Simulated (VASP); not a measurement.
All values below come from PBEsol GGA, VASP's PBE PAW potentials (set 64) (plane waves; VASP 6.6.1).

Input for VASP

File POSCAR:
```
Pt3Ti
1
    3.8984325560     0.0000000000     0.0000000000
    0.0000000000     3.8984325560     0.0000000000
    0.0000000000     0.0000000000     3.8984325560
Ti Pt
1 3
Direct
  0.0000000000   0.0000000000   0.0000000000
  0.0000000000   0.5000000000   0.5000000000
  0.5000000000   0.0000000000   0.5000000000
  0.5000000000   0.5000000000   0.0000000000
```

KPOINTS:
```
k-points along high-symmetry lines
15
Line-mode
Reciprocal
  0.000000   0.000000   0.000000 ! GAMMA
  0.000000   0.500000   0.000000 ! X

  0.000000   0.500000   0.000000 ! X
  0.500000   0.500000   0.000000 ! M

  0.500000   0.500000   0.000000 ! M
  0.000000   0.000000   0.000000 ! GAMMA

  0.000000   0.000000   0.000000 ! GAMMA
  0.500000   0.500000   0.500000 ! R

  0.500000   0.500000   0.500000 ! R
  0.000000   0.500000   0.000000 ! X

  0.500000   0.500000   0.500000 ! R
  0.500000   0.500000   0.000000 ! M
```

**INCAR**
```
ALGO=Normal
EDIFF=1E-7
ENCUT=520
GGA=PS
ICHARG=11
ISMEAR=0
LASPH=.TRUE.
LCHARG=.FALSE.
LMAXMIX=6
LORBIT=11
LREAL=.FALSE.
LWAVE=.FALSE.
NELM=100
PREC=Accurate
SIGMA=0.05
SYSTEM=Pt3Ti
```

POTCAR, in this order: Ti_sv Pt (PBE.64 set). Program: vasp_std. Read from the step before: CHGCAR.

What VASP printed:

**OSZICAR**
```
       N       E                     dE             d eps       ncg     rms          rms(c)
DAV:   1     0.377721885489E+03    0.37772E+03   -0.21814E+04  4500   0.184E+03
DAV:   2     0.178724430822E+01   -0.37593E+03   -0.36838E+03  4925   0.455E+02
DAV:   3    -0.292541627966E+02   -0.31041E+02   -0.29817E+02  7093   0.108E+02
DAV:   4    -0.303341011198E+02   -0.10799E+01   -0.10648E+01  5437   0.200E+01
DAV:   5    -0.303770923904E+02   -0.42991E-01   -0.42684E-01  6493   0.364E+00
DAV:   6    -0.303778221184E+02   -0.72973E-03   -0.72930E-03  5913   0.453E-01
DAV:   7    -0.303778435222E+02   -0.21404E-04   -0.21400E-04  6516   0.618E-02
DAV:   8    -0.303778438411E+02   -0.31885E-06   -0.31951E-06  5770   0.679E-03
DAV:   9    -0.303778438536E+02   -0.12528E-07   -0.12369E-07  4031   0.895E-04
   1 F= -.30377844E+02 E0= -.30373400E+02  d E =-.888857E-02
```

File OUTCAR:
```
 val. band max:       11.7014542437   @ k =   0.5000   0.5000   0.4286

 cond. band min:      11.7180699501   @ k =   0.0357   0.0357   0.0000



 k-point     1 :       0.0000    0.0000    0.0000
  band No.  band energies     occupation
      1     -46.2810      2.00000
      2     -22.6003      2.00000
      3     -22.6003      2.00000
      4     -22.6003      2.00000
      5       1.4094      2.00000
      6       4.2484      2.00000
      7       4.6064      2.00000
      8       4.6064      2.00000
      9       4.9211      2.00000
     10       4.9211      2.00000
     11       4.9211      2.00000
     12       8.0555      2.00000
     13       8.0555      2.00000
     14       8.0555      2.00000
     15      10.0089      2.00000
     16      10.0089      2.00000
     17      11.1680      2.00000
     18      11.7380      0.54707
     19      11.7380      0.54706
     20      11.7380      0.54706
     21      13.0748      0.00000
     22      13.0748      0.00000
     23      13.2239      0.00000
     24      13.2239      0.00000
     25      13.2241      0.00000

 k-point     2 :       0.0000    0.0357    0.0000
  band No.  band energies     occupation
      1     -46.2810      2.00000
      2     -22.6006      2.00000
      3     -22.6003      2.00000
      4     -22.6003      2.00000
      5       1.4265      2.00000
      6       4.2593      2.00000
      7       4.6127      2.00000
      8       4.6207      2.00000
      9       4.9274      2.00000
     10       4.9316      2.00000
     11       4.9316      2.00000
     12       8.0449      2.00000
     13       8.0609      2.00000
     14       8.0609      2.00000
     15       9.9940      2.00000
     16      10.0113      2.00000
     17      11.1524      2.00000
     18      11.6408      1.96802
     19      11.6408      1.96802
     20      11.7380      0.54623
     21      12.9776      0.00000
     22      13.0663      0.00000
     23      13.1739      0.00000
     24      13.1739      0.00000
...
```

The density is held fixed in this step, so its total energy and stress have no physical meaning. The compound is a metal: the "val. band max" and "cond. band min" lines only give the levels next to the Fermi level, not the edges of a gap. That Fermi level and the occupations come from the k-points along the lines, not from a full mesh, so they aren't reliable. Unless said otherwise, spin-orbit coupling is left out, though it shifts the bands of the heavy elements here.

The compound is Pt3Ti in the L1_2 structure. It was relaxed first.
